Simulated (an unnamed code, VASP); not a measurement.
**H2W2NO2 (W2N(OH)2 MXene monolayer) in two plane-wave programs**

One calculation is typed for both programs; each brings its own data sets. How far apart do they land? The cell is taken from a series of runs on this material, whose earlier steps may have relaxed, scaled, displaced or heated it; both programs get it as it stands.

Program: the unnamed code. Level of theory: plane waves, with VASP 6.6.1 beside it; RPBE with D3(BJ) and PBE, spin-orbit coupling. Results are calculated unless marked as measured.

### Step 1. Set-up

The cell holds 7 atoms: 2 H, 2 O, 2 W and 1 N. Cell: a = 2.741 Å, b = 2.741 Å, c = 25.780 Å, α = 90.0°, β = 90.0°, γ = 120.0°. Vacuum lies along c.

### Step 2. The unnamed code: single point, RPBE with D3(BJ)

The unnamed code runs on its default PAW (the set named soft_2) files.

A single point takes one fixed geometry, so differences don't come from the geometry; what else differs is listed under the comparison.

input.yaml

```yaml
crystal:
  lattice:
    - [2.7406029313, 0.0, 0.0]
    - [-1.3703014656, 2.3734317602, 0.0]
    - [0.0, 0.0, 25.7799158293]
  atoms:
    - { symbol: H, position: [0.3333333333, 0.6666666667, 0.3491089754] }
    - { symbol: O, position: [0.3333333333, 0.6666666667, 0.3870415632] }
    - { symbol: W, position: [0.6666666667, 0.3333333333, 0.4443632467] }
    - { symbol: "N", position: [0.0, 0.0, 0.5] }
    - { symbol: W, position: [0.3333333333, 0.6666666667, 0.5556367533] }
    - { symbol: O, position: [0.6666666667, 0.3333333333, 0.6129584368] }
    - { symbol: H, position: [0.6666666667, 0.3333333333, 0.6508910246] }
kpoints:
  mp_grid: { grid: [18, 18, 1] }
  band_path:
    path: [[0, 0, 0], [0.5, 0, 0], [0.33333333, 0.33333333, 0], [0, 0, 0]]
    npoints: 16
hamiltonian:
  xc: rpbe
  dispersion: d3bj
scf:
  occupations: { method: fermi_dirac, width: 0.02585 }
  convergence: { dr2_threshold: 1.0e-10 }
efield:
  axis: 3
  dipole_correction: true
  ramp_position: 0.97
  ramp_width: 0.06
  amplitude: 0
output:
  dos: { projected: true, e_range: [-6, 5] }
  bader: true
  write_potential: true
  write_density: true
  volumetric_format: npy
  elf: true
```

Launch:

```bash
> dft run input.yaml --threads 4 --pin off --max-ram 6144MiB --backend cpu --events-out ev --progress --plain --runs-dir out
```

Numbers of over 12 decimals in the logs are rounded to 6 here.

Output:

```text
Engine: dft, aarch64-unknown-linux-gnu
Pseudopotentials: kind: paw
Pseudopotential: H, paw, valence charge 1, recommended cutoff 420 eV (normal), H.paw
Pseudopotential: O, paw, valence charge 6, recommended cutoff 420 eV (normal), O.paw
Pseudopotential: W, paw, valence charge 14, recommended cutoff 420 eV (normal), W.paw
Pseudopotential: N, paw, valence charge 5, recommended cutoff 420 eV (normal), N.paw
Functional definition: RPBE
  parameter kappa = 0.804
  parameter beta = 0.066725
  exchange = rpbe_x(kappa = kappa, mu = beta*pi^2/3)
  correlation = pbe_c(beta = beta)
Crystal: 7 atoms, lattice volume = 167.689 Å³
Basis set: ecut = 420 eV, 3285 PW (Γ)
Bands: 31, of which v1, the nominal top of the filled ones, is band 24 counted from 1 (23 counted from 0)
Symmetry: 6 space group operations
k-points: 37 of 324 (time reversal used)
Non-local potential: H, projectors of the file, l = 0: 2, l = 1: 1
Non-local potential: O, projectors of the file, l = 0: 2, l = 1: 2, l = 2: 1
Non-local potential: W, projectors of the file, l = 0: 3, l = 1: 2, l = 2: 2, l = 3: 1
Non-local potential: N, projectors of the file, l = 0: 2, l = 1: 2, l = 2: 1
PAW form: soft (Blöchl's): semilocal exchange-correlation on the pseudo side does not see the compensation charge
PAW frozen core: O, regenerated for the run's functional, and the local potential with it (the file was generated under x = pbe(κ = 0.804, μ = 0.219515), c = pbe(β = 0.066725))
PAW frozen core: W, regenerated for the run's functional, and the local potential with it (the file was generated under x = pbe(κ = 0.804, μ = 0.219515), c = pbe(β = 0.066725))
PAW frozen core: N, regenerated for the run's functional, and the local potential with it (the file was generated under x = pbe(κ = 0.804, μ = 0.219515), c = pbe(β = 0.066725))
PAW one-centre angular grid: H, 110 points (default); XC on 64 Gauss nodes
PAW one-centre angular grid: O, 110 points (default); XC on 64 Gauss nodes
PAW one-centre angular grid: W, 590 points (default); XC on 64 Gauss nodes
PAW one-centre angular grid: N, 110 points (default); XC on 64 Gauss nodes
Initial density: superposition of atomic densities (neutral atoms: chi_scale 0, normalization atom), corrected by the library's trained network
Initial wavefunctions: pseudopotential atomic-orbital guess
Functional: x = rpbe, c = pbe(β = 0.066725)
SCF iter   1: F=—  HF=-22358.295929 eV  |F-HF|=—  |Δ(HF+E_count)|=         —  Δρ=1.24e-2  dr2=4.71e0  ethr=1.77e-3  p=0.000 e·Å  D=1.48e-14 V/Å  ΔV_dip=-0.00 eV  dr2_dipole=5.44e-7  V_vac-E_F(+/−)=1.01/1.01 eV  ⟨swp⟩=7.8  Hψ=5699  notcnv=0
efield: sawtooth ramp at fractional position 0.9700 (set: `efield.ramp_position`, or a place that a band, a saddle search or an elastic batch's reference lends), width 0.0600; the density the first Hamiltonian is built on has a dipole p = 0.000 e·Å; the dipole correction subtracts the counter field D = 1.48e-14 V/Å, which shifts the + side's vacuum level by -0.00 eV against the − side's; the planar-averaged density in the ramp window peaks in size at 2.8e-5 e/Å³
preconditioner: auto → LDOS  [metal: Δε(μ)=0.024 eV  Ē_g=11.657 eV  σ=0.026 eV  W_gap=0.22  n_scr=18 (ndim 8)  ℏωp=16.0 eV  f_vac=0.626  D(μ)=2.87/eV (n_scr^D=14)  β→1.0]
SCF iter   2: F=—  HF=-22358.063098 eV  |F-HF|=—  |Δ(HF+E_count)|=   2.33e-1  Δρ=4.49e-3  dr2=3.98e-1  ethr=1.77e-3  p=-0.000 e·Å  D=-7.63e-6 V/Å  ΔV_dip=0.00 eV  dr2_dipole=4.79e-7  V_vac-E_F(+/−)=1.62/1.62 eV  ⟨swp⟩=2.5  Hψ=1910  notcnv=0  defer=57
SCF iter   3: F=—  HF=-22358.047331 eV  |F-HF|=—  |Δ(HF+E_count)|=   1.58e-2  Δρ=3.67e-3  dr2=9.66e-2  ethr=8.47e-4  p=0.000 e·Å  D=4.90e-7 V/Å  ΔV_dip=-0.00 eV  dr2_dipole=7.80e-10  V_vac-E_F(+/−)=2.04/2.04 eV  ⟨swp⟩=2.5  Hψ=1403  notcnv=0  defer=58
SCF iter   4: F=—  HF=-22358.037826 eV  |F-HF|=—  |Δ(HF+E_count)|=   9.50e-3  Δρ=6.65e-4  dr2=3.73e-3  ethr=2.06e-4  p=0.000 e·Å  D=5.32e-6 V/Å  ΔV_dip=-0.00 eV  dr2_dipole=1.17e-8  V_vac-E_F(+/−)=2.24/2.24 eV  ⟨swp⟩=2.8  Hψ=1770  notcnv=0  defer=58
SCF iter   5: F=—  HF=-22358.037518 eV  |F-HF|=—  |Δ(HF+E_count)|=   3.08e-4  Δρ=4.25e-4  dr2=1.16e-3  ethr=7.93e-6  p=0.000 e·Å  D=4.48e-7 V/Å  ΔV_dip=-0.00 eV  dr2_dipole=1.89e-9  V_vac-E_F(+/−)=2.37/2.37 eV  ⟨swp⟩=2.6  Hψ=1874  notcnv=0  defer=58
SCF iter   6: F=—  HF=-22358.037555 eV  |F-HF|=—  |Δ(HF+E_count)|=   3.74e-5  Δρ=1.53e-4  dr2=9.36e-5  ethr=2.46e-6  p=0.000 e·Å  D=3.76e-7 V/Å  ΔV_dip=-0.00 eV  dr2_dipole=3.87e-12  V_vac-E_F(+/−)=2.43/2.43 eV  ⟨swp⟩=2.2  Hψ=1702  notcnv=0  defer=58
SCF iter   7: F=—  HF=-22358.037601 eV  |F-HF|=—  |Δ(HF+E_count)|=   4.54e-5  Δρ=1.05e-4  dr2=2.46e-5  ethr=1.99e-7  p=0.000 e·Å  D=3.67e-7 V/Å  ΔV_dip=-0.00 eV  dr2_dipole=5.79e-14  V_vac-E_F(+/−)=2.47/2.47 eV  ⟨swp⟩=2.4  Hψ=1780  notcnv=0  defer=58
SCF iter   8: F=—  HF=-22358.037609 eV  |F-HF|=—  |Δ(HF+E_count)|=   8.14e-6  Δρ=3.84e-5  dr2=1.99e-5  ethr=5.24e-8  p=0.000 e·Å  D=1.80e-7 V/Å  ΔV_dip=-0.00 eV  dr2_dipole=3.12e-11  V_vac-E_F(+/−)=2.48/2.48 eV  ⟨swp⟩=2.4  Hψ=1638  notcnv=0  defer=58
SCF iter   9: F=—  HF=-22358.037613 eV  |F-HF|=—  |Δ(HF+E_count)|=   3.80e-6  Δρ=1.05e-5  dr2=2.81e-7  ethr=4.23e-8  p=-0.000 e·Å  D=-8.24e-8 V/Å  ΔV_dip=0.00 eV  dr2_dipole=8.27e-12  V_vac-E_F(+/−)=2.49/2.49 eV  ⟨swp⟩=2.3  Hψ=1544  notcnv=0  defer=58
SCF iter  10: F=—  HF=-22358.037617 eV  |F-HF|=—  |Δ(HF+E_count)|=   4.49e-6  Δρ=5.08e-6  dr2=4.70e-7  ethr=5.97e-10  p=-0.000 e·Å  D=-8.45e-8 V/Å  ΔV_dip=0.00 eV  dr2_dipole=3.18e-12  V_vac-E_F(+/−)=2.49/2.49 eV  ⟨swp⟩=3.0  Hψ=2055  notcnv=0  defer=58
SCF iter  11: F=—  HF=-22358.037617 eV  |F-HF|=—  |Δ(HF+E_count)|=   3.19e-8  Δρ=1.76e-6  dr2=5.68e-8  ethr=5.97e-10  p=-0.000 e·Å  D=-6.22e-8 V/Å  ΔV_dip=0.00 eV  dr2_dipole=1.03e-13  V_vac-E_F(+/−)=2.49/2.49 eV  ⟨swp⟩=2.2  Hψ=1485  notcnv=0  defer=58
SCF iter  12: F=—  HF=-22358.037617 eV  |F-HF|=—  |Δ(HF+E_count)|=   6.26e-9  Δρ=4.37e-7  dr2=1.35e-9  ethr=1.21e-10  p=-0.000 e·Å  D=-6.36e-8 V/Å  ΔV_dip=0.00 eV  dr2_dipole=1.25e-12  V_vac-E_F(+/−)=2.49/2.49 eV  ⟨swp⟩=1.6  Hψ=1234  notcnv=0  defer=58
SCF iter  13: F=—  HF=-22358.037617 eV  |F-HF|=—  |Δ(HF+E_count)|=   1.06e-9  Δρ=1.92e-7  dr2=1.18e-10  ethr=2.87e-12  p=-0.000 e·Å  D=-3.21e-8 V/Å  ΔV_dip=0.00 eV  dr2_dipole=1.29e-13  V_vac-E_F(+/−)=2.49/2.49 eV  ⟨swp⟩=2.4  Hψ=1612  notcnv=0  defer=58
SCF iter  14: F=-22358.037617 eV  HF=-22358.037617 eV  |F-HF|=7.28e-12  |Δ(HF+E_count)|=  3.64e-11  Δρ=3.00e-8  dr2=2.52e-12  ethr=1.00e-12  p=-0.000 e·Å  D=-2.09e-8 V/Å  ΔV_dip=0.00 eV  dr2_dipole=3.95e-14  V_vac-E_F(+/−)=2.49/2.49 eV  ⟨swp⟩=12.1  Hψ=3469  notcnv=0
SCF 1 converged in 14 iterations: F = -22358.037617 eV  dr2 = 2.52e-12
  greatest PAW one-centre occupation: 0.999 electrons in one spin orbital (limit 2), on the W atom at site 2 (counted from 0), in its partial waves of l = 0
NSCF: frozen V_eff on 49 k-points
efield: sawtooth ramp at fractional position 0.9700 (kept from the solve that this one continues, or follows in the run), width 0.0600; the density the first Hamiltonian is built on has a dipole p = -0.000 e·Å; the dipole correction subtracts the counter field D = -2.09e-8 V/Å, which shifts the + side's vacuum level by +0.00 eV against the − side's; the planar-averaged density in the ramp window peaks in size at 2.5e-6 e/Å³
WARN: The output density's exchange-correlation potential varies sharply where the density is thin. Do not read a vacuum level from v_tot or v_xc, or from such a field of the output density. On a cell that repeats whose density bears no net charge and no dipole along the vacuum's axis use v_es (v_loc + v_h of the components); under efield.dipole_correction with no amplitude use v_es + v_field, which holds any externa [...]
SCF converged after 14 iterations
Free energy (F): -22358.037617 eV
Harris-Foulkes:  -22358.037617 eV  (|F-HF|=7.28e-12)
Internal energy: -22358.032259 eV  (E = F + TS)
E sigma→0 (E₀):  -22358.034938 eV
Entropy (-TS):   -0.005358 eV (-0.765 meV/atom)
Fermi energy:    4.547289 eV
Dipole field:    D = 0.000000 V/Å  (p = 0.000000 e·Å, saw-weighted, corrected)
Work function:   Φ+ = 2.4867 eV   Φ− = 2.4867 eV
Levels:          The Fermi level and band energies are counted from a zero that moves with the ramp; work functions are not
--- Per-component energies (eV) ---
  E_band       = -846.237002
  E_kinetic    = 1429.225421
  E_local      = -71342.798439  (includes V_loc(G=0)·N_el)
  E_nonlocal   = 144.530937
  E_hartree    = 35017.052511
  E_xc         = -763.725363
  E_vxc        = -769.483795  (∫ρ·V_xc dr)
  E_paw        = -17601.002751  (= ΣΔE_a)
  E_vpaw       = -341.818705  (= ΣTr[D̂ρ^β])
  E_aug_tail   = 0.002413  (compensation charges beyond the density's cutoff)
  E_efield     = 0.000000  (sawtooth field / dipole correction)
  E_vefield    = 0.000000  (∫n·V_field dr)
  E_ewald      = 30768.336405
  E_disp       = -9.558150  (pairwise vdW)
  E_core_change = -0.095242  (= ΣΔE_core)
  E_smearing   = -0.005358  (= −TS)
  E_closure    = 0.000000  (closes the sum)
  Σ components = -22358.037617   (vs F -22358.037617, Δ=0.00e0)
--- Band table (eV; the first three rows and the last of 37) ---
  k-point 0: bands = [... 20 lower, 0.6030, 2.6851, 3.1038, 3.1038, 4.2812, 4.3223, 4.4524, 4.4524, ... 3 higher]
  k-point 1: bands = [... 20 lower, 0.5256, 2.5781, 3.1112, 3.1966, 4.2964, 4.3711, 4.4143, 4.5180, ... 3 higher]
  k-point 2: bands = [... 20 lower, 0.3345, 2.2303, 3.1784, 3.4789, 3.9995, 4.5633, 4.6516, 4.7151, ... 3 higher]
  k-point 36: bands = [... 20 lower, 3.2748, 3.7768, 3.7768, 4.1882, 6.1840, 6.1840, 7.5437, 7.5437, ... 3 higher]
--- Bader charges: 7 sites ---
  site symbol  charge [e]  shift [e]
     0      H      0.4708     0.0015
     1      O     -1.1886     0.0028
     2      W      1.4786     0.0026
     3      N     -1.5215     0.0027
     4      W      1.4786     0.0026
     5      O     -1.1886     0.0028
     6      H      0.4708     0.0015
  estimated error of the sums over rays = 3.1e-4 e
```

It took 54 s on 4 threads of Arm Neoverse N1, shared host.

In the SCF lines HF is the Harris–Foulkes energy and dr2 the Hartree energy of the density residual, in eV; the loop may stop once dr2 is under the threshold and the program's other checks hold. Hψ counts applications of the Hamiltonian.

(Part 1 of 2 ends here.)

[Lines on the potential files, build, host, timing and source positions are cut from VASP's logs without a mark.]

[Logs are printed without paths, hosts, clocks, repeated set-up lines and the standing remarks that a program may print on its own settings, such as how far it seeks lower states.]

[Hosts, paths, dates, database ids (printed as entryN), source tags and the programs' standing remarks are cut or masked in the printed files.]

[VASP runs that did not converge can be left out without a line of their own.]
